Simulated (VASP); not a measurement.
Here is a VASP 6.6.1 calculation.

The input INCAR:

```
PREC = Accurate
ENCUT = 520
EDIFF = 1E-6
ISMEAR = 0
SIGMA = 0.01
LREAL = F
LASPH = T
NELM = 100
ALGO = Normal
ISIF = 2
LWAVE = F
LCHARG = F
GGA = BF
LUSE_VDW = T
ZAB_VDW = -1.8867
```

File KPOINTS:

```
Automatic mesh
0
Gamma
  1 1 1
```

POSCAR

```
ZnBr2
1.0
   11.0000000000      0.0000000000      0.0000000000
    0.0000000000     13.0000000000      0.0000000000
    0.0000000000      0.0000000000     11.0000000000
Br Zn
2 1
Cartesian
    6.4922999900      8.3799999400      6.2651499900
    4.5337000500      4.6619999400      4.8028500300
    5.5110000000      6.5225000100      5.5330500500
```

Potentials or basis: VASP PAW PBE potentials, release 64 (Br, Zn).

The run is started by

```bash
$ cat potpaw_PBE.64/Br/POTCAR potpaw_PBE.64/Zn/POTCAR > POTCAR
$ mpirun -np 1 vasp_gam > vasp.out
```

Q: Predict the largest force.

A: 0.085 eV/Å.

Q: Estimate the gap between the frontier levels.

A: 4.39 eV.

Forces in eV/Å, atoms in the order of the input:
```
Br   0.035  0.072  0.028
Br  -0.040 -0.068 -0.028
Zn   0.006 -0.004  0.000
```

Caveat: the PAW data sets were made with another functional, which shifts forces and pressure a little.

The BEEF-vdW single point behind this (3 atoms in its input) took 19 min of wall time on one MPI rank of Intel Xeon Platinum 8559C (Emerald Rapids). The host was shared with other jobs.
